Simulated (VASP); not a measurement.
# YSb (F-43m) in VASP: G0W0 quasiparticle levels with PBE

Aim: the G0W0 quasiparticle levels of YSb with PBE.

Everything below comes from runs of VASP 6.6.1. Logs are shortened: lines on timing, memory, paths and dates and some standing lists are left out, and cuts for length are marked.

### Step 1. The cell of the first run

It takes space group F-43m (No. 216, cubic). The conventional cell has a = 6.937 Å, b = 6.937 Å, c = 6.937 Å, α = 90.00°, β = 90.00°, γ = 90.00°. Within 4.0 Å of Y (site symmetry -43m) lie 4 Sb at 3.00 Å. Within 4.0 Å of Sb (site symmetry -43m) lie 4 Y at 3.00 Å.

### Step 2. G0W0 quasiparticle levels, PBE

File POSCAR:

```
YSb
1.0
    0.0000000000      3.4682596666      3.4682596666
    3.4682596666      0.0000000000      3.4682596666
    3.4682596666      3.4682596666      0.0000000000
Y Sb
1 1
Direct
    0.0000000000      0.0000000000      0.0000000000
    0.2500000000      0.2500000000      0.2500000000
```

File INCAR.step1:

```
SYSTEM = YSb
PREC = Accurate ; ENCUT = 500
EDIFF = 1E-8 ; ISMEAR = 0
SIGMA = 0.01 ; LREAL = .FALSE.
LASPH = .TRUE. ; NELM = 100
ALGO = Normal ; LWAVE = .TRUE.
LCHARG = .FALSE. ; GGA = PE
```

File INCAR.step2:

```
SYSTEM = YSb
PREC = Accurate ; ENCUT = 500
EDIFF = 1E-8 ; ISMEAR = 0
SIGMA = 0.01 ; LREAL = .FALSE.
LASPH = .TRUE. ; NELM = 1
ALGO = Exact ; LWAVE = .TRUE.
LCHARG = .FALSE. ; GGA = PE
NBANDS = 262 ; LOPTICS = .TRUE.
ISTART = 1
```

File INCAR.step3:

```
SYSTEM = YSb
PREC = Accurate ; ENCUT = 500
EDIFF = 1E-8 ; ISMEAR = 0
SIGMA = 0.01 ; LREAL = .FALSE.
LASPH = .TRUE. ; ALGO = EVGW0
LWAVE = .FALSE. ; LCHARG = .FALSE.
GGA = PE ; NELMGW = 1
NBANDS = 262 ; ENCUTGW = 120.0
NOMEGA = 96 ; PRECFOCK = Fast
ISTART = 1 ; NBANDSGW = 21
OMEGAMAX = 20
```

File KPOINTS:

```
Automatic mesh
0
G
  4 4 4
  0 0 0
```

Potentials or basis: VASP PAW PBE potentials, release 64 (Y_sv_GW, Sb_d_GW).

Launch:

```bash
$ cat potpaw_PBE.64/Y_sv_GW/POTCAR potpaw_PBE.64/Sb_d_GW/POTCAR > POTCAR
$ cp INCAR.step1 INCAR
$ mpirun -np 1 vasp_std > vasp.out
$ cp INCAR.step2 INCAR
$ mpirun -np 1 vasp_std > vasp.out
$ cp INCAR.step3 INCAR
$ mpirun -np 1 vasp_std > vasp.out
```

OUTCAR:

```text
SYSTEM = YSb
   PREC = Accurate
   ENCUT = 500
   EDIFF = 1E-8
   ISMEAR = 0
   LREAL = .FALSE.
   LASPH = .TRUE.
   GGA = PE
   NELMGW = 1
   ENCUTGW = 120.0
   PRECFOCK = Fast
   ISTART = 1

 ion  position               nearest neighbor table
   1  0.000  0.000  0.000-   2 3.00   2 3.00   2 3.00   2 3.00
   2  0.250  0.250  0.250-   1 3.00   1 3.00   1 3.00   1 3.00

  LATTYP: Found a face centered cubic cell.
 ALAT       =     6.9365193332

  Lattice vectors:

 A1 = (   0.0000000000,   3.4682596666,   3.4682596666)
 A2 = (   3.4682596666,   0.0000000000,   3.4682596666)
 A3 = (   3.4682596666,   3.4682596666,   0.0000000000)

Analysis of symmetry for initial positions (statically):
=====================================================================
 Subroutine PRICEL returns:
 Original cell was already a primitive cell.

 Routine SETGRP: Setting up the symmetry group for a
 face centered cubic supercell.

 Subroutine GETGRP returns: Found 24 space group operations
 (whereof 24 operations were pure point group operations)
 out of a pool of 48 trial point group operations.

The static configuration has the point symmetry T_d .

Analysis of symmetry for dynamics (positions and initial velocities):
=====================================================================
 Subroutine PRICEL returns:
 Original cell was already a primitive cell.

 Routine SETGRP: Setting up the symmetry group for a
 face centered cubic supercell.

 Subroutine GETGRP returns: Found 24 space group operations
 (whereof 24 operations were pure point group operations)
 out of a pool of 48 trial point group operations.

The dynamic configuration has the point symmetry T_d .

 Subroutine INISYM returns: Found 24 space group operations
 (whereof 24 operations are pure point group operations),
 and found     1 'primitive' translations

----------------------------------------------------------------------------------------

                                     Primitive cell

  volume of cell :      83.4382

  direct lattice vectors                    reciprocal lattice vectors
     0.000000000  3.468259667  3.468259667    -0.144164523  0.144164523  0.144164523
     3.468259667  0.000000000  3.468259667     0.144164523 -0.144164523  0.144164523
     3.468259667  3.468259667  0.000000000     0.144164523  0.144164523 -0.144164523

  length of vectors
     4.904859858  4.904859858  4.904859858     0.249700278  0.249700278  0.249700278

  position of ions in fractional coordinates (direct lattice)
[... 35 lines left out ...]
            Coordinates               Weight
  0.000000  0.000000  0.000000      1.000000
  0.250000  0.000000  0.000000      8.000000
  0.500000  0.000000  0.000000      4.000000
  0.250000  0.250000  0.000000      6.000000
  0.500000  0.250000  0.000000     24.000000
 -0.250000  0.250000  0.000000     12.000000
  0.500000  0.500000  0.000000      3.000000
 -0.250000  0.500000  0.250000      6.000000
   k-points           NKPTS =      8   k-points in BZ     NKDIM =     64   number of bands    NBANDS=    262
   number of dos      NEDOS =    301   number of ions     NIONS =      2
   total plane-waves  NPLWV =  46656
   dimension x,y,z NGX =    36 NGY =   36 NGZ =   36
   dimension x,y,z NGXF=    72 NGYF=   72 NGZF=   72
   ions per type =               1   1
   NGX,Y,Z   is equivalent  to a cutoff of  12.20, 12.20, 12.20 a.u.
   NGXF,Y,Z  is equivalent  to a cutoff of  24.40, 24.40, 24.40 a.u.
 SYSTEM =  YSb
   PREC   = accura    normal or accurate (medium, high low for compatibility)
   ISTART =      1    job   : 0-new  1-cont  2-samecut
   ICHARG =      0    charge: 1-file 2-atom 10-const
   ISPIN  =      1    spin polarized calculation?
   LNONCOLLINEAR =      F non collinear calculations
   LSORBIT =      F    spin-orbit coupling
   LASPH  =      T    aspherical Exc in radial PAW
   ENCUT  =  500.0 eV  36.75 Ry    6.06 a.u.   8.94  8.94  8.94*2*pi/ulx,y,z
   NELM   =     60;   NELMIN=  2; NELMDL=  0     # of ELM steps
   EDIFF  = 0.1E-07   stopping-criterion for ELM
   LREAL  =      F    real-space projection
   EDIFFG = 0.1E-06   stopping-criterion for IOM
   NSW    =      0    number of steps for IOM
   IBRION =     -1    ionic relax: 0-MD 1-quasi-New 2-CG
   NFREE  =      0    steps in history (QN), initial steepest desc. (CG)
   ISIF   =      0    stress and relaxation
   ISYM   =      3    0-nonsym 1-usesym 2-fastsym
   POTIM  = 0.5000    time-step for ionic-motion
   TEBEG  =    0.0;   TEEND  =   0.0 temperature during run
   PSTRESS=    0.0 pullay stress
   NELECT =      26.0000    total number of electrons
   NUPDOWN=      -1.0000    fix difference up-down
   EMIN   =  10.00;   EMAX   =-10.00  energy-range for DOS
   EFERMI =   0.00;   METHOD = LEGACY
   ISMEAR =     0;   SIGMA  =   0.01  broadening in eV -4-tet -1-fermi 0-gaus
   EFERMI_NEDOS =   21; number of points for ismear=-14 and -15
   IALGO  =     38    algorithm
   IMIX   =      4    mixing-type and parameters
     AMIX     =   0.40;   BMIX     =  1.00
     AMIX_MAG =   1.60;   BMIX_MAG =  1.00
  volume/ion in A,a.u.               =      41.72       281.53
  Fermi-wavevector in a.u.,A,eV,Ry     =   1.109884  2.097377 16.760241  1.231843
  Thomas-Fermi vector in A             =   2.246429
   LORBIT       =      0    0 simple, 1 ext, 2 COOP (PROOUT), +10 PAW based schemes
   GGA     = PE    functional components
   LHFCALC =     T    Hartree Fock is set to
   PRECFOCK=fast      Normal, Fast or Accurate (Low or Medium for compatibility)
   ENCUT4O =  -1.0   cutoff for four orbital integrals eV
   NKREDX  =     1    reduce k-point grid by
   NKREDY  =     1    reduce k-point grid by
   NKREDZ  =     1    reduce k-point grid by
   AEXX    =    1.0000 exact exchange contribution
   HFSCREEN=    0.0000 screening length (either q_TF or 0.3 A-1)
   HFSCREENC=   0.0000 screening length for correlation (either q_TF or 0.3 A-1)
   ENCUTFOCK=  -1.0 apply spherical cutoff to Coloumb kernel
   IVDW    =     0    specifies the selected vdW correction
   LEPSILON=     F    determine dielectric tensor
   LRPA    =     F    only Hartree local field effects (RPA)
   LRPAFORCE           =     F    calculate RPA forces
   ENCUTGW             = 120.0    cutoff for response function in eV
   ENCUTGWSOFT         =  96.0    soft cutoff for Coulomb kernel in GW response function in eV
   ENCUTLF             =  -1.0    cutoff for local field effects
   NELMGW              =     1    number of iterations in solving QP/BSE equation
   NELMHF              =     1    number of iterations in the inner HF iteration
   NKREDLFX            =     1    NKREDLFY  =   1   NKREDLFZ  =   1
 non-spin polarized calculation
 Gauss-broadening in eV      SIGMA  =   0.01
  energy-cutoff  :      500.00
  volume of cell :       83.44
 maximum number of plane-waves:      2148
  NGX = 20; NGY = 20; NGZ = 20
   NGX = 17   NGY = 17   NGZ = 17
 maximum number of plane-waves:       259
 NGX is ok and might be reduce to    18

 QP shifts <psi_nk| G(iteration)W_0 |psi_nk>: iteration 1
 for sc-GW calculations column KS-energies equals QP-energies in previous step
 and V_xc(KS)=  KS-energies - (<T + V_ion + V_H > + <T+V_H+V_ion>^1  + <V_x>^1)

 k-point   1 :       0.0000    0.0000    0.0000
  band No.  KS-energies  QP-energies   sigma(KS)   V_xc(KS)     V^pw_x(r,r')   Z            occupation Imag(sigma)

      1     -40.1630     -40.4889     -20.0034     -19.3548     -31.8721       0.5024       2.0000       0.6851
      2     -24.5175     -26.9230     -22.3402     -18.6019     -28.9433       0.6435       2.0000       0.2660
      3     -24.5175     -26.9230     -22.3402     -18.6019     -28.9433       0.6435       2.0000       0.2660
      4     -24.5175     -26.9230     -22.3402     -18.6019     -28.9433       0.6435       2.0000       0.2660
      5     -24.4923     -26.9792     -22.3606     -18.6161     -28.9595       0.6641       2.0000       0.2584
      6     -24.4923     -26.9792     -22.3606     -18.6161     -28.9595       0.6641       2.0000       0.2584
[... 188 lines left out ...]
     20       9.8551      10.1500     -10.3388     -10.7338      -5.2832       0.7467       0.0000      -0.4918
     21      10.1068      10.3499      -9.9874     -10.3012      -4.9044       0.7747       0.0000      -0.5053
```

OUTCAR.step1:

```text
SYSTEM = YSb
   PREC = Accurate
   ENCUT = 500
   EDIFF = 1E-8
   ISMEAR = 0
   LREAL = .FALSE.
   LASPH = .TRUE.
[... 361 lines left out ...]
      0.00000      0.00000      0.00000         0.000000      0.000000      0.000000
      1.73413      1.73413      1.73413        -0.000000     -0.000000     -0.000000
 -----------------------------------------------------------------------------------
    total drift:                                0.000000      0.000000     -0.000000

  FREE ENERGIE OF THE ION-ELECTRON SYSTEM (eV)
  ---------------------------------------------------
  free  energy   TOTEN  =       -14.0057380372 eV

  energy  without entropy=      -14.0057380372  energy(sigma->0) =      -14.00573804
```

OUTCAR.step2:

```text
SYSTEM = YSb
   PREC = Accurate
   ENCUT = 500
   EDIFF = 1E-8
[... 761 lines left out ...]
  --------------------------------------------------------------------------------------------------------------
     0.00000     8.99932     8.99932     8.99932     0.00000     0.00000    -0.00000
     1.86673    13.31381    13.31381    13.31381    -0.00000    -0.00000     0.00000
     3.73347    -3.58906    -3.58906    -3.58906     0.00000     0.00000     0.00000
     5.60020    -1.61707    -1.61707    -1.61707     0.00000     0.00000     0.00000
     7.46694    -0.00892    -0.00892    -0.00892     0.00000    -0.00000    -0.00000
     9.33367    -1.48103    -1.48103    -1.48103    -0.00000    -0.00000     0.00000
[... 92 lines left out ...]
   182.94001     0.98498     0.98498     0.98498    -0.00000    -0.00000     0.00000
   184.80674     0.98531     0.98531     0.98531    -0.00000    -0.00000     0.00000
```

It took 25 min on 1 thread of Intel Xeon Platinum 8259CL at 2.50GHz (Skylake/Cascade Lake), shared host; peak memory 1.1 GiB.

Results:

- Quasiparticle gap: 2.17 eV
- Least direct quasiparticle gap: 2.17 eV
- Band gap of the starting levels on the mesh: 1.46 eV
- Least direct gap of the starting levels on the mesh: 1.46 eV

Caveat: the k points lie up to 0.39 Å⁻¹ apart; bands, screening cutoff and mesh are small and nothing is extrapolated, so the quasiparticle values aren't converged; the structure was generated, so it needn't be the stable form of YSb; spin-orbit coupling is left out, which moves the levels of the heavy elements.
